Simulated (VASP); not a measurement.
Calculation: modified Becke-Johnson potential (mBJ), VASP's LDA PAW potentials (set 64) (plane waves; VASP).

The input files of a VASP run:

**KPOINTS**
```
Regular mesh
0
gamma
 6 6 4
```

KPOINTS_OPT:
```
k-points along high-symmetry lines
15
Line-mode
Reciprocal
  0.000000   0.000000   0.000000 ! GAMMA
  0.500000   0.500000   0.000000 ! S

  0.000000   0.000000   0.000000 ! GAMMA
  0.000000   0.000000   0.500000 ! Z

  0.000000   0.000000   0.000000 ! GAMMA
  0.500000   0.000000   0.000000 ! X

  0.000000   0.000000   0.000000 ! GAMMA
  0.000000   0.500000   0.000000 ! Y

  0.000000   0.000000   0.000000 ! GAMMA
  0.500000   0.000000   0.500000 ! U

  0.000000   0.000000   0.000000 ! GAMMA
  0.000000   0.500000   0.500000 ! T

  0.500000   0.500000   0.000000 ! S
  0.500000   0.500000   0.500000 ! R

  0.000000   0.000000   0.500000 ! Z
  0.500000   0.500000   0.500000 ! R
```

**POSCAR**
```
InP
1
    4.2083467991     0.0000000000     0.0000000000
    0.0000000000     4.2083467991     0.0000000000
    0.0000000000     0.0000000000     5.6832368020
In P
2 2
Direct
  0.0000000000   0.0000000000   0.0000000000
  0.5000000000   0.5000000000   0.5000000000
  0.5000000000   0.0000000000   0.2500000000
  0.0000000000   0.5000000000   0.7500000000
```

### INCAR
```
# general
SYSTEM  = InP
PREC    = Accurate
ENCUT   = 400   # plane-wave cut-off (eV)
LREAL   = .FALSE.
LASPH   = .TRUE.

# electronic loop
EDIFF   = 1E-6   # SCF stop (eV)
NELM    = 200
ALGO    = Normal   # blocked Davidson
LMAXMIX = 4
LMIXTAU = .TRUE.

# smearing
ISMEAR  = 0   # Gaussian
SIGMA   = 0.05   # width (eV)

# functional
METAGGA = MBJ

# ions
ISIF    = 0

# output
LWAVE   = .FALSE.
LCHARG  = .FALSE.
LORBIT  = 11
```

POTCAR, in this order: In_d P (LDA.64 set). Program: vasp_std. Read from the step before: WAVECAR.

The run wrote:

### OSZICAR
```
       N       E                     dE             d eps       ncg     rms          rms(c)
DAV:   1    -0.163308202912E+03   -0.16331E+03   -0.28290E+00  1740   0.246E+01    0.223E+00
DAV:   2    -0.163718208039E+03   -0.41001E+00   -0.26783E+00  1320   0.125E+01    0.607E+00
DAV:   3    -0.163821469852E+03   -0.10326E+00   -0.12400E-01  1686   0.252E+00    0.660E+00
DAV:   4    -0.163797225108E+03    0.24245E-01   -0.48689E-03  2102   0.576E-01    0.648E+00
DAV:   5    -0.163421088974E+03    0.37614E+00   -0.44249E-02  1514   0.194E+00    0.568E+00
DAV:   6    -0.162420812534E+03    0.10003E+01   -0.12258E-01  1560   0.486E+00    0.467E+00
DAV:   7    -0.162301305259E+03    0.11951E+00   -0.31278E-02  1602   0.149E+00    0.483E+00
DAV:   8    -0.162729508873E+03   -0.42820E+00   -0.20054E-02  1404   0.123E+00    0.587E+00
DAV:   9    -0.161910803773E+03    0.81871E+00   -0.10394E-01  1412   0.188E+00    0.270E+00
DAV:  10    -0.161810896081E+03    0.99908E-01   -0.24231E-02  1648   0.141E+00    0.212E+00
DAV:  11    -0.161784242016E+03    0.26654E-01   -0.14101E-03  1436   0.229E-01    0.202E+00
DAV:  12    -0.161798454930E+03   -0.14213E-01   -0.16690E-04  1580   0.848E-02    0.199E+00
DAV:  13    -0.161777267348E+03    0.21188E-01   -0.22523E-03  1320   0.274E-01    0.124E+00
DAV:  14    -0.161778422152E+03   -0.11548E-02   -0.44361E-03  1556   0.622E-01    0.687E-01
DAV:  15    -0.161809957048E+03   -0.31535E-01   -0.46263E-04  1350   0.140E-01    0.655E-01
DAV:  16    -0.161789380654E+03    0.20576E-01   -0.10130E-03  1676   0.178E-01    0.260E-01
DAV:  17    -0.161789047905E+03    0.33275E-03   -0.40033E-04  1602   0.948E-02    0.188E-01
DAV:  18    -0.161767762733E+03    0.21285E-01   -0.14123E-04  1386   0.963E-02    0.771E-02
DAV:  19    -0.161753386462E+03    0.14376E-01   -0.30589E-05  1476   0.449E-02    0.285E-02
DAV:  20    -0.161751561959E+03    0.18245E-02   -0.14703E-05  1098   0.294E-02    0.118E-02
DAV:  21    -0.161750758267E+03    0.80369E-03   -0.19398E-06  1088   0.115E-02    0.158E-02
DAV:  22    -0.161750379760E+03    0.37851E-03   -0.26976E-06  1152   0.119E-02    0.651E-03
DAV:  23    -0.161751644364E+03   -0.12646E-02   -0.60549E-07   780   0.667E-03    0.340E-03
DAV:  24    -0.161751779562E+03   -0.13520E-03   -0.14743E-07   696   0.447E-03    0.359E-03
DAV:  25    -0.161751814507E+03   -0.34945E-04   -0.55163E-08   684   0.236E-03    0.428E-03
DAV:  26    -0.161751815028E+03   -0.52101E-06   -0.54072E-08   678   0.225E-03
   1 F= -.16175182E+03 E0= -.16175182E+03  d E =-.946231E-15
       N       E                     dE             ncg
       N       E                     dE             ncg
       N       E                     dE             ncg
       N       E                     dE             ncg
```

### OUTCAR
```
------------------------ aborting loop because EDIFF is reached ----------------------------------------
  volume of cell :      100.65
      direct lattice vectors                 reciprocal lattice vectors
     4.208346799  0.000000000  0.000000000     0.237623002  0.000000000  0.000000000
     0.000000000  4.208346799  0.000000000     0.000000000  0.237623002  0.000000000
     0.000000000  0.000000000  5.683236802     0.000000000  0.000000000  0.175956068
  FREE ENERGIE OF THE ION-ELECTRON SYSTEM (eV)
  ---------------------------------------------------
  free  energy   TOTEN  =      -161.7518150283 eV

  energy  without entropy=     -161.7518150283  energy(sigma->0) =     -161.75181503

     CMBJ =    1.0000

     CMBJA=   -0.0120

     CMBJB=    1.0230

     CMBJE=    0.5000

    CMBJ =    1.2225

 total charge

# of ion       s       p       d       tot
------------------------------------------
    1        0.759   0.773   9.915  11.447
    2        0.759   0.773   9.915  11.447
    3        1.006   1.564   0.000   2.570
    4        1.006   1.564   0.000   2.570
--------------------------------------------------
tot          3.531   4.673  19.831  28.034
```
(Selected blocks of OUTCAR.)

File OUTCAR:
```
 val. band max:        5.2830667979   @ k =   0.0000   0.0000   0.0000

 cond. band min:       6.7964965539   @ k =   0.0000   0.0000   0.0000


 Fermi energy:         5.5382928487

 k-point     1 :       0.0000    0.0000    0.0000
  band No.  band energies     occupation
      1      -9.5331      2.00000
      2      -9.3757      2.00000
      3      -9.3757      2.00000
      4      -9.3557      2.00000
      5      -9.2766      2.00000
      6      -9.2766      2.00000
      7      -9.2432      2.00000
      8      -9.1944      2.00000
      9      -9.1778      2.00000
     10      -9.1405      2.00000
     11      -6.1475      2.00000
     12      -3.7837      2.00000
     13      -0.0235      2.00000
     14       2.8225      2.00000
     15       2.8225      2.00000
     16       5.0744      2.00000
     17       5.0744      2.00000
     18       5.2831      2.00000
     19       6.7965      0.00000
     20       7.4847      0.00000
     21       7.8529      0.00000
     22       9.8627      0.00000

 k-point     2 :       0.1667    0.0000    0.0000
  band No.  band energies     occupation
      1      -9.5208      2.00000
      2      -9.3937      2.00000
      3      -9.3688      2.00000
      4      -9.3461      2.00000
      5      -9.2873      2.00000
      6      -9.2829      2.00000
      7      -9.2340      2.00000
      8      -9.1927      2.00000
      9      -9.1788      2.00000
     10      -9.1469      2.00000
     11      -5.9494      2.00000
     12      -3.7915      2.00000
     13       0.0088      2.00000
     14       2.3509      2.00000
     15       2.9866      2.00000
     16       3.7750      2.00000
     17       4.8173      2.00000
     18       4.9657      2.00000
     19       7.7347      0.00000
     20       7.8001      0.00000
     21       8.8658      0.00000
     22       9.9071      0.00000

 k-point     3 :       0.3333    0.0000    0.0000
  band No.  band energies     occupation
      1      -9.4950      2.00000
...
```

mBJ is a potential without an energy functional, so only the levels count. Unless said otherwise, spin-orbit coupling is left out, though it shifts the bands of the heavy elements here.

The compound is InP in the zinc blende structure. This cell is a film held at an in-plane strain of +2 % and +2 %.
